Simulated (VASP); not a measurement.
Output of a VASP run:

OUTCAR:
```
 ion  position               nearest neighbor table
   1  0.000  0.000  0.000-   2 2.13   2 2.13   2 2.13   2 2.13   2 2.13   2 2.13
   2  0.500  0.500  0.500-   1 2.13   1 2.13   1 2.13   1 2.13   1 2.13   1 2.13
  LATTYP: Found a face centered cubic cell.
 ALAT       =     4.2503920000
 Subroutine PRICEL returns:
 Original cell was already a primitive cell.
 Subroutine GETGRP returns: Found 48 space group operations
The static configuration has the point symmetry O_h .
The dynamic configuration has the point symmetry O_h .
The overall configuration has the point symmetry O_h .
 Subroutine INISYM returns: Found 48 space group operations
 Subroutine IBZKPT returns following result:
 Found     20 irreducible k-points:

 Following reciprocal coordinates:
            Coordinates               Weight
  0.000000  0.000000  0.000000      1.000000
  0.142857  0.000000  0.000000      8.000000
  0.285714  0.000000  0.000000      8.000000
  0.428571  0.000000  0.000000      8.000000
  0.142857  0.142857  0.000000      6.000000
  0.285714  0.142857  0.000000     24.000000
  0.428571  0.142857  0.000000     24.000000
 -0.428571  0.142857  0.000000     24.000000
 -0.285714  0.142857  0.000000     24.000000
 -0.142857  0.142857  0.000000     12.000000
  0.285714  0.285714  0.000000      6.000000
  0.428571  0.285714  0.000000     24.000000
 -0.428571  0.285714  0.000000     24.000000
 -0.285714  0.285714  0.000000     12.000000
  0.428571  0.428571  0.000000      6.000000
 -0.428571  0.428571  0.000000     12.000000
  0.428571  0.285714  0.142857     24.000000
 -0.428571  0.285714  0.142857     48.000000
 -0.428571  0.428571  0.142857     24.000000
 -0.285714  0.428571  0.142857     24.000000
 Subroutine IBZKPT_HF returns following result:
   k-points           NKPTS =     20   k-points in BZ     NKDIM =    343   number of bands    NBANDS=     13
   number of dos      NEDOS =    301   number of ions     NIONS =      2
   total plane-waves  NPLWV =   8000
   dimension x,y,z NGX =    20 NGY =   20 NGZ =   20
   dimension x,y,z NGXF=    40 NGYF=   40 NGZF=   40
   ions per type =               1   1
   PREC   = accura    normal or accurate (medium, high low for compatibility)
   ISTART =      0    job   : 0-new  1-cont  2-samecut
   ICHARG =      2    charge: 1-file 2-atom 10-const
   ISPIN  =      2    spin polarized calculation?
   LNONCOLLINEAR =      F non collinear calculations
   LSORBIT =      F    spin-orbit coupling
   INIWAV =      1    electr: 0-lowe 1-rand  2-diag
   ENCUT  =  400.0 eV  29.40 Ry    5.42 a.u.   4.90  4.90  4.90*2*pi/ulx,y,z
   NELM   =    100;   NELMIN=  2; NELMDL= -5     # of ELM steps
   EDIFF  = 0.1E-05   stopping-criterion for ELM
   LREAL  =      F    real-space projection
   NLSPLINE    = F    spline interpolate recip. space projectors
   LMAXMIX     =    4 max onsite mixed and CHGCAR
   VOSKOWN=      0    Vosko Wilk Nusair interpolation
   EDIFFG = 0.1E-04   stopping-criterion for IOM
   NSW    =      0    number of steps for IOM
   NBLOCK =      1;   KBLOCK =      1    inner block; outer block
   IBRION =     -1    ionic relax: 0-MD 1-quasi-New 2-CG
   NFREE  =      0    steps in history (QN), initial steepest desc. (CG)
   ISIF   =      2    stress and relaxation
   ISYM   =      3    0-nonsym 1-usesym 2-fastsym
   TEIN   =    0.0    initial temperature
   TEBEG  =    0.0;   TEEND  =   0.0 temperature during run
   SMASS  =  -3.00    Nose mass-parameter (am)
   PSTRESS=    0.0 pullay stress
   NELECT =      16.0000    total number of electrons
   EFERMI =   0.00;   METHOD = LEGACY
   ISMEAR =     0;   SIGMA  =   0.05  broadening in eV -4-tet -1-fermi 0-gaus
   IALGO  =     38    algorithm
   LDIAG  =      T    sub-space diagonalisation (order eigenvalues)
   IMIX   =      1    mixing-type and parameters
     AMIX     =   0.40;   BMIX     =  1.00
     AMIX_MAG =   1.60;   BMIX_MAG =  1.00
     AMIN     =   0.10
   GGA     = PE    functional components
   VOSKOWN =     0    Vosko Wilk Nusair interpolation
...
```

OSZICAR:
```
       N       E                     dE             d eps       ncg     rms          rms(c)
DAV:   1    -0.362696046107E+03   -0.36270E+03   -0.72285E+03  1101   0.134E+03
DAV:   2    -0.439125095111E+03   -0.76429E+02   -0.69144E+02  1160   0.254E+02
DAV:   3    -0.442955993148E+03   -0.38309E+01   -0.37316E+01  1195   0.641E+01
DAV:   4    -0.442992121871E+03   -0.36129E-01   -0.36109E-01  1128   0.617E+00
DAV:   5    -0.194062031728E+02    0.42359E+03   -0.10016E+01  1100   0.592E+01    0.148E+01
DAV:   6    -0.169372269726E+02    0.24690E+01   -0.84862E+00  1375   0.723E+01    0.133E+01
DAV:   7    -0.175150275299E+02   -0.57780E+00   -0.12849E+00  1243   0.154E+01    0.853E+00
DAV:   8    -0.174197168399E+02    0.95311E-01   -0.22285E-01  1247   0.171E+01    0.400E+00
DAV:   9    -0.174280970735E+02   -0.83802E-02   -0.88214E-02  1226   0.455E+00    0.209E+00
DAV:  10    -0.174262558485E+02    0.18412E-02   -0.80118E-03  1159   0.459E+00    0.150E+00
DAV:  11    -0.174251413501E+02    0.11145E-02   -0.40981E-03  1421   0.127E+00    0.888E-01
DAV:  12    -0.174252329773E+02   -0.91627E-04   -0.73655E-04  1158   0.687E-01    0.496E-01
DAV:  13    -0.174250769162E+02    0.15606E-03   -0.27658E-04  1258   0.464E-01    0.258E-01
DAV:  14    -0.174250873242E+02   -0.10408E-04   -0.53513E-05  1244   0.228E-01    0.161E-01
DAV:  15    -0.174250694627E+02    0.17861E-04   -0.16809E-05  1159   0.102E-01    0.939E-02
DAV:  16    -0.174250714763E+02   -0.20136E-05   -0.46867E-06  1090   0.562E-02    0.560E-02
DAV:  17    -0.174250700442E+02    0.14321E-05   -0.23116E-06   771   0.397E-02    0.304E-02
DAV:  18    -0.174250705948E+02   -0.55061E-06   -0.59604E-07   565   0.199E-02
   1 F= -.17425071E+02 E0= -.17425071E+02  d E =-.108379E-18  mag=     2.0000
```

OUTCAR:
```
------------------------ aborting loop because EDIFF is reached ----------------------------------------
  FORCE on cell =-STRESS in cart. coord.  units (eV):
  Direction    XX          YY          ZZ          XY          YZ          ZX
  --------------------------------------------------------------------------------------
  Total       -1.5450281     -1.5450281     -1.5450281      0.0000000      0.0000000     -0.0000000
  in kB     -128.9496029   -128.9496029   -128.9496029      0.0000000      0.0000000     -0.0000000
  external PRESSURE =    -128.9496029 kB  Pullay stress =       0.0000000 kB
  volume of cell :       19.20
      direct lattice vectors                 reciprocal lattice vectors
     0.000000000  2.125196000  2.125196000    -0.235272417  0.235272417  0.235272417
     2.125196000  0.000000000  2.125196000     0.235272417 -0.235272417  0.235272417
     2.125196000  2.125196000  0.000000000     0.235272417  0.235272417 -0.235272417
 POSITION                                       TOTAL-FORCE (eV/Angst)
 -----------------------------------------------------------------------------------
      0.00000      0.00000      0.00000        -0.000000      0.000000     -0.000000
      2.12520      2.12520      2.12520         0.000000     -0.000000      0.000000
 -----------------------------------------------------------------------------------
    total drift:                               -0.000000      0.000000     -0.000000
  FREE ENERGIE OF THE ION-ELECTRON SYSTEM (eV)
  ---------------------------------------------------
  free  energy   TOTEN  =       -17.4250705948 eV

  energy  without entropy=      -17.4250705948  energy(sigma->0) =      -17.42507059

  exchange ACFDT corr.  =         0.00000000  see jH, gK, PRB 81, 115126

 total charge

# of ion       s       p       d       tot
------------------------------------------
    1        0.314   0.386   8.099   8.799
    2        1.574   3.500   0.000   5.074
--------------------------------------------------
tot          1.888   3.886   8.099  13.872

 magnetization (x)

# of ion       s       p       d       tot
------------------------------------------
    1        0.006   0.006   1.739   1.751
    2        0.026   0.197   0.000   0.223
--------------------------------------------------
tot          0.031   0.204   1.739   1.974
```
(Selected blocks of OUTCAR.)

File POSCAR:
```
NiO
1
    0.0000000000     2.1251960000     2.1251960000
    2.1251960000     0.0000000000     2.1251960000
    2.1251960000     2.1251960000     0.0000000000
Ni O
1 1
Direct
  0.0000000000   0.0000000000   0.0000000000
  0.5000000000   0.5000000000   0.5000000000
```

Task: Reconstruct the remaining input files.

Result: Several could match; the one computed here: the input of the run itself, PBE0 hybrid, plane waves, VASP's PBE PAW potentials (set 64).

INCAR:
```
! general
SYSTEM    =  NiO
PREC      =  Accurate
ENCUT     =  400
LREAL     =  .False.
LASPH     =  .True.
ISYM      =  3

! electronic loop
EDIFF     =  1E-6
NELM      =  100
ALGO      =  Normal
LMAXMIX   =  4

! smearing
ISMEAR    =  0
SIGMA     =  0.05

! functional
GGA       =  PE
LHFCALC   =  .True.
AEXX      =  0.25
HFRCUT    =  -1
PRECFOCK  =  Fast

! spin
ISPIN     =  2

! ions
ISIF      =  2

! output
LWAVE     =  .False.
LCHARG    =  .False.
LORBIT    =  11
```

KPOINTS:
```
Automatic mesh
0
Gamma
7 7 7
0 0 0
```

POTCAR, in this order: Ni O (PBE.64 set). Program: vasp_std. The INCAR's line for the spin-polarised start is left out here.

At this cut-off the stress carries a Pulay error, which pulls relaxed volumes low. The run has a spin-polarised start. With one Ni atom per cell the state is ferromagnetic, whereas real NiO is antiferromagnetic. Other spin orders were not tried in this run.

The structure comes from a computed database's NiO entry; how it stands against other phases isn't given here. The cell was not relaxed at this level. The run is one of a series of settings (HFRCUT = -1, HFSCREEN removed against the base run), some of them coarse on purpose.
